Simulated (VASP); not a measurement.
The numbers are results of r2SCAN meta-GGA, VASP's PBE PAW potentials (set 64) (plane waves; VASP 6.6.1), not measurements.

VASP input:

POSCAR:
```
Rb(211) slab
1
    4.9823843961     0.0000000000    -0.0000000000
    0.0000000000     8.1361992487    -0.0000000000
    0.0000000000    -0.0000000000    24.6687526497
Rb
4
Direct
  0.4950335608   0.7500000000   0.3580880223
  0.8393161112   0.2500000000   0.4512545936
  0.1606838888   0.7500000000   0.5487454064
  0.5049664392   0.2500000000   0.6419119777
```

INCAR:
```
# general
SYSTEM  = Rb(211) slab
PREC    = Normal
ENCUT   = 400
LREAL   = F
LASPH   = T

# electronic loop
EDIFF   = 1E-5
NELM    = 100
NELMIN  = 4
ALGO    = Normal
LMAXMIX = 4
LMIXTAU = T

# smearing
ISMEAR  = 1
SIGMA   = 0.1

# functional
METAGGA = R2SCAN

# ions
IBRION  = 2
NSW     = 120
ISIF    = 2
EDIFFG  = -0.03

# output
LWAVE   = T
LCHARG  = F

# other
LDIPOL  = T
IDIPOL  = 3
DIPOL   = 0.5 0.5 0.5
```

File KPOINTS:
```
kpoints
0
Gamma
 6 4 1
```

POTCAR, in this order: Rb_sv (PBE.64 set). Program: vasp_std.

Output

OSZICAR:
```
...
DAV:  12    -0.551051027237E+02   -0.26755E-04   -0.26129E-05   336   0.370E-02    0.187E-03
DAV:  13    -0.551051088085E+02   -0.60847E-05   -0.22601E-05   336   0.306E-02
   4 F= -.55105109E+02 E0= -.55102744E+02  d E =0.440715E-01
       N       E                     dE             d eps       ncg     rms          rms(c)
DAV:   1    -0.550749239640E+02    0.30179E-01   -0.36338E+00   528   0.105E+01    0.273E-01
DAV:   2    -0.551015416409E+02   -0.26618E-01   -0.17060E-01   528   0.310E+00    0.121E-01
DAV:   3    -0.551068732055E+02   -0.53316E-02   -0.47628E-02   540   0.212E+00    0.783E-02
DAV:   4    -0.551064431340E+02    0.43007E-03   -0.63923E-03   618   0.566E-01    0.565E-02
DAV:   5    -0.551063983454E+02    0.44789E-04   -0.21172E-03   528   0.445E-01    0.371E-02
DAV:   6    -0.551069072860E+02   -0.50894E-03   -0.33010E-03   528   0.381E-01    0.244E-02
DAV:   7    -0.551069222641E+02   -0.14978E-04   -0.10607E-04   444   0.288E-02    0.248E-02
DAV:   8    -0.551071124572E+02   -0.19019E-03   -0.77884E-05   448   0.589E-02    0.231E-02
DAV:   9    -0.551078261392E+02   -0.71368E-03   -0.78241E-04   528   0.193E-01    0.187E-02
DAV:  10    -0.551076117923E+02    0.21435E-03   -0.97324E-04   528   0.330E-01    0.206E-02
DAV:  11    -0.551076719712E+02   -0.60179E-04   -0.10565E-04   542   0.819E-02    0.210E-02
DAV:  12    -0.551078182655E+02   -0.14629E-03   -0.15598E-04   528   0.121E-01    0.194E-02
DAV:  13    -0.551077690216E+02    0.49244E-04   -0.97858E-05   528   0.836E-02    0.188E-02
DAV:  14    -0.551078379827E+02   -0.68961E-04   -0.70476E-05   368   0.738E-02    0.173E-02
DAV:  15    -0.551078060779E+02    0.31905E-04   -0.68870E-05   336   0.581E-02    0.146E-02
DAV:  16    -0.551078144096E+02   -0.83317E-05   -0.61179E-06   456   0.170E-02
   5 F= -.55107814E+02 E0= -.55105444E+02  d E =0.413659E-01
       N       E                     dE             d eps       ncg     rms          rms(c)
DAV:   1    -0.550110474537E+02    0.96759E-01   -0.14628E+01   528   0.211E+01    0.559E-01
DAV:   2    -0.550803163093E+02   -0.69269E-01   -0.53810E-01   528   0.540E+00    0.255E-01
DAV:   3    -0.551150852168E+02   -0.34769E-01   -0.12610E-01   552   0.318E+00    0.149E-01
DAV:   4    -0.551124560995E+02    0.26291E-02   -0.18624E-02   534   0.108E+00    0.112E-01
DAV:   5    -0.551123290103E+02    0.12709E-03   -0.84485E-03   540   0.985E-01    0.746E-02
DAV:   6    -0.551126122093E+02   -0.28320E-03   -0.14499E-02   528   0.816E-01    0.485E-02
DAV:   7    -0.551115301220E+02    0.10821E-02   -0.19573E-03   540   0.337E-01    0.426E-02
DAV:   8    -0.551120467206E+02   -0.51660E-03   -0.98291E-04   552   0.250E-01    0.324E-02
DAV:   9    -0.551129729751E+02   -0.92625E-03   -0.61652E-03   528   0.778E-01    0.117E-02
DAV:  10    -0.551126288679E+02    0.34411E-03   -0.72121E-04   588   0.223E-01    0.919E-03
DAV:  11    -0.551127801025E+02   -0.15123E-03   -0.27107E-04   552   0.145E-01    0.956E-03
DAV:  12    -0.551126124913E+02    0.16761E-03   -0.81730E-04   528   0.235E-01    0.522E-03
DAV:  13    -0.551129680060E+02   -0.35551E-03   -0.43682E-04   528   0.188E-01    0.281E-03
DAV:  14    -0.551128679362E+02    0.10007E-03   -0.55075E-04   528   0.232E-01    0.392E-03
DAV:  15    -0.551128355198E+02    0.32416E-04   -0.20003E-04   540   0.133E-01    0.189E-03
DAV:  16    -0.551128578892E+02   -0.22369E-04   -0.55503E-05   342   0.596E-02    0.126E-03
DAV:  17    -0.551128794524E+02   -0.21563E-04   -0.29896E-05   360   0.388E-02    0.148E-03
DAV:  18    -0.551129064280E+02   -0.26976E-04   -0.42941E-05   336   0.409E-02    0.103E-03
DAV:  19    -0.551129159586E+02   -0.95306E-05   -0.24582E-05   384   0.393E-02
   6 F= -.55112916E+02 E0= -.55110507E+02  d E =0.362644E-01
       N       E                     dE             d eps       ncg     rms          rms(c)
DAV:   1    -0.549166074532E+02    0.19630E+00   -0.59490E+01   528   0.424E+01    0.117E+00
DAV:   2    -0.550208975326E+02   -0.10429E+00   -0.17399E+00   528   0.961E+00    0.535E-01
DAV:   3    -0.551149172475E+02   -0.94020E-01   -0.30874E-01   732   0.429E+00    0.326E-01
DAV:   4    -0.551272719114E+02   -0.12355E-01   -0.67748E-02   540   0.204E+00    0.236E-01
DAV:   5    -0.551266900610E+02    0.58185E-03   -0.43252E-03   654   0.547E-01    0.215E-01
DAV:   6    -0.551262132151E+02    0.47685E-03   -0.12351E-02   534   0.760E-01    0.135E-01
DAV:   7    -0.551249219978E+02    0.12912E-02   -0.19237E-02   528   0.157E+00    0.748E-02
DAV:   8    -0.551231117883E+02    0.18102E-02   -0.70333E-03   528   0.679E-01    0.459E-02
DAV:   9    -0.551215832559E+02    0.15285E-02   -0.16916E-03   576   0.317E-01    0.345E-02
DAV:  10    -0.551225276198E+02   -0.94436E-03   -0.16851E-03   528   0.358E-01    0.234E-02
DAV:  11    -0.551213472433E+02    0.11804E-02   -0.27668E-03   528   0.520E-01    0.121E-02
DAV:  12    -0.551218139517E+02   -0.46671E-03   -0.23104E-03   528   0.444E-01    0.697E-03
DAV:  13    -0.551208760199E+02    0.93793E-03   -0.86276E-04   552   0.279E-01    0.409E-03
DAV:  14    -0.551212217602E+02   -0.34574E-03   -0.83525E-04   540   0.245E-01    0.569E-03
DAV:  15    -0.551212053971E+02    0.16363E-04   -0.46882E-04   528   0.184E-01    0.347E-03
DAV:  16    -0.551212193439E+02   -0.13947E-04   -0.66183E-05   468   0.578E-02    0.192E-03
DAV:  17    -0.551212937110E+02   -0.74367E-04   -0.87196E-05   368   0.560E-02    0.161E-03
DAV:  18    -0.551213128187E+02   -0.19108E-04   -0.37700E-05   396   0.425E-02    0.145E-03
DAV:  19    -0.551213219946E+02   -0.91759E-05   -0.16759E-05   336   0.421E-02
   7 F= -.55121322E+02 E0= -.55118853E+02  d E =0.278583E-01
       N       E                     dE             d eps       ncg     rms          rms(c)
DAV:   1    -0.545231135513E+02    0.59820E+00   -0.24239E+02   528   0.851E+01    0.268E+00
DAV:   2    -0.550236138297E+02   -0.50050E+00   -0.74542E+00   528   0.187E+01    0.117E+00
DAV:   3    -0.550791098232E+02   -0.55496E-01   -0.77705E-01   846   0.575E+00    0.787E-01
DAV:   4    -0.551175694025E+02   -0.38460E-01   -0.21715E-01   564   0.337E+00    0.573E-01
DAV:   5    -0.551275577076E+02   -0.99883E-02   -0.20930E-02   588   0.134E+00    0.486E-01
DAV:   6    -0.551504629118E+02   -0.22905E-01   -0.44475E-02   552   0.153E+00    0.237E-01
DAV:   7    -0.551537656746E+02   -0.33028E-02   -0.42620E-02   528   0.214E+00    0.126E-01
DAV:   8    -0.551495919892E+02    0.41737E-02   -0.57057E-03   552   0.646E-01    0.109E-01
DAV:   9    -0.551396527723E+02    0.99392E-02   -0.88142E-03   528   0.721E-01    0.603E-02
DAV:  10    -0.551409565434E+02   -0.13038E-02   -0.15716E-02   528   0.115E+00    0.420E-02
DAV:  11    -0.551401428782E+02    0.81367E-03   -0.55602E-04   672   0.104E-01    0.459E-02
DAV:  12    -0.551413830998E+02   -0.12402E-02   -0.28796E-04   528   0.133E-01    0.501E-02
DAV:  13    -0.551297082427E+02    0.11675E-01   -0.10408E-02   528   0.730E-01    0.272E-02
DAV:  14    -0.551307910359E+02   -0.10828E-02   -0.11965E-03   528   0.243E-01    0.255E-02
DAV:  15    -0.551299989239E+02    0.79211E-03   -0.20887E-03   540   0.331E-01    0.370E-02
DAV:  16    -0.551303470684E+02   -0.34814E-03   -0.87384E-04   528   0.242E-01    0.328E-02
DAV:  17    -0.551302921337E+02    0.54935E-04   -0.49053E-04   552   0.161E-01    0.325E-02
DAV:  18    -0.551303877056E+02   -0.95572E-04   -0.20944E-04   546   0.104E-01    0.283E-02
DAV:  19    -0.551304285914E+02   -0.40886E-04   -0.30468E-04   528   0.102E-01    0.163E-02
DAV:  20    -0.551303361934E+02    0.92398E-04   -0.90925E-05   462   0.662E-02    0.973E-03
DAV:  21    -0.551300941720E+02    0.24202E-03   -0.16916E-04   528   0.799E-02    0.349E-03
DAV:  22    -0.551299255192E+02    0.16865E-03   -0.76703E-05   450   0.555E-02    0.385E-03
DAV:  23    -0.551299023390E+02    0.23180E-04   -0.38347E-05   336   0.335E-02    0.580E-03
DAV:  24    -0.551302692118E+02   -0.36687E-03   -0.10807E-04   432   0.644E-02    0.395E-03
DAV:  25    -0.551302731185E+02   -0.39067E-05   -0.90398E-06   348   0.231E-02
   8 F= -.55130273E+02 E0= -.55127816E+02  d E =0.189072E-01
```

OUTCAR:
```
------------------------ aborting loop because EDIFF is reached ----------------------------------------
  FORCE on cell =-STRESS in cart. coord.  units (eV):
  Direction    XX          YY          ZZ          XY          YZ          ZX
  --------------------------------------------------------------------------------------
  Total       -0.2692660      0.1202141     -0.2071510      0.0000000      0.0000000     -0.0147797
  in kB       -0.4314059      0.1926016     -0.3318880      0.0000000      0.0000000     -0.0236794
  external PRESSURE =      -0.1902308 kB  Pullay stress =       0.0000000 kB
  volume of cell :     1000.01
      direct lattice vectors                 reciprocal lattice vectors
     4.982384396  0.000000000  0.000000000     0.200707115  0.000000000  0.000000000
     0.000000000  8.136199249  0.000000000     0.000000000  0.122907511  0.000000000
     0.000000000  0.000000000 24.668752650     0.000000000  0.000000000  0.040537112
 POSITION                                       TOTAL-FORCE (eV/Angst)
 -----------------------------------------------------------------------------------
      2.24560      6.10215      9.04177        -0.004815      0.000000      0.019732
      4.44905      2.03405     10.90193         0.016138      0.000000      0.025263
      0.53333      6.10215     13.76683        -0.016138      0.000000     -0.025263
      2.73678      2.03405     15.62698         0.004815      0.000000     -0.019732
 -----------------------------------------------------------------------------------
    total drift:                               -0.000000      0.000000     -0.000000
  FREE ENERGIE OF THE ION-ELECTRON SYSTEM (eV)
  ---------------------------------------------------
  free  energy   TOTEN  =       -55.1302731185 eV

  energy  without entropy=      -55.1229024712  energy(sigma->0) =      -55.12781624

 reached required accuracy - stopping structural energy minimisation
```
(Selected blocks of OUTCAR.)

CONTCAR:
```
Rb(211) slab
   1.00000000000000
     4.9823843960999996    0.0000000000000000    0.0000000000000000
     0.0000000000000000    8.1361992487000006    0.0000000000000000
     0.0000000000000000    0.0000000000000000   24.6687526497000000
  Rb
     4
Direct
     0.4507078625755624    0.7500000000000000    0.3665273013237234
     0.8929561165569776    0.2500000000000000    0.4419325806824274
     0.1070438834430224    0.7500000000000000    0.5580674193175726
     0.5492921374244376    0.2500000000000000    0.6334726986762765
```

The cell is a thin slab with vacuum, built from Rb (bcc): (211) face. Its four layers are still sliding along x when the run stops: the largest force is only just below the 0.03 eV/Å threshold and the energy is still falling from step to step, so the last geometry is not a settled minimum. An earlier electronic loop, not shown, also ran to NELM without converging.
